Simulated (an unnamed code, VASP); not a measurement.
One calculation of BeSeO4, two programs

File INCAR:

```
PREC = Accurate
ENCUT = 520
EDIFF = 1E-7
ISMEAR = -1
SIGMA = 0.1
LREAL = False
LASPH = True
NELM = 100
ALGO = Normal
ISIF = 2
LWAVE = False
LCHARG = False
GGA = PS
NBANDS = 25
```

File KPOINTS:

```
regular mesh
0
Gamma
  5 5 5
```

The input POSCAR:

```
BeSeO4
1.0
    0.0035780300      4.5724791300     -0.0020344700
    4.5698080800      0.0035780300     -0.0008820400
    2.2873705500      2.2895916000     -3.5094507900
Se Be O
1 1 4
Direct
    0.9721010000      0.0064390000      0.0142320000
    0.7504070000      0.2672850000      0.5216360000
    0.3456810000      0.9912360000      0.7569190000
    0.0065770000      0.1124920000      0.2895270000
    0.8912030000      0.2416010000      0.7483490000
    0.7381860000      0.6340350000      0.2610160000
```

Input for the unnamed code:

```yaml
crystal:
  lattice:
    - [0.00357803, 4.57247913, -0.00203447]
    - [4.56980808, 0.00357803, -0.00088204]
    - [2.28737055, 2.2895916, -3.50945079]
  atoms:
    - { symbol: Se, position: [0.972101, 0.006439, 0.014232] }
    - { symbol: Be, position: [0.750407, 0.267285, 0.521636] }
    - { symbol: O, position: [0.345681, 0.991236, 0.756919] }
    - { symbol: O, position: [0.006577, 0.112492, 0.289527] }
    - { symbol: O, position: [0.891203, 0.241601, 0.748349] }
    - { symbol: O, position: [0.738186, 0.634035, 0.261016] }
kpoints:
  mp_grid: { grid: [5, 5, 5], shift: [0.0, 0.0, 0.0] }
magnetization:
  spin_polarized: false
scf:
  occupations: { method: fermi_dirac }
  lower_state_search: "off"
  max_iter: 200
hamiltonian:
  pseudopotentials: { kind: paw }
  xc: pbesol
basis:
  ecutwfc: 420
  fft_grid_basis: typed
output:
  forces: true
  stress: true
  eigenvalues: true
  populations: true
  elf: true
  write_potential: true
  volumetric_format: npy
  dos:
    e_range: [-12, 8]
    de: 0.05
    projected: { site_lists: { Be: [Be], O: [O], Se: [Se] } }
checkpoint:
  read: saved_state
```

The cell was built by a generator and needn't be a form met in nature.

Alike in both runs: task single point; functional PBEsol; k mesh 5 × 5 × 5; no spin polarisation.

```csv
,VASP,unnamed code
version,VASP 6.6.1,unnamed code
potentials or method,"VASP PAW PBE potentials, release 64 (Se, Be, O)",PAW plane waves
plane-wave cutoff (eV),520,420
occupations,"fermi-dirac, width 0.1 eV",fermi-dirac
valence electrons in the cell,32,42
```

```csv
,VASP,unnamed code,unnamed code less VASP
gap on the k mesh at the Fermi level (eV),5.02,5.06,+0.040
rms of the force components (eV/Å),5.320,5.193,-0.1267
```

Atom by atom the forces differ by 0.214 eV/Å (rms over components). The two sets of potentials don't hold the same shells in valence.

Caveats: the PAW data sets were made with another functional, which shifts forces and pressure a little (VASP); an odd mesh through Γ misses points on the zone boundary, where band edges often lie. A hybrid or GW would open this gap; PBEsol tends to underestimate it.
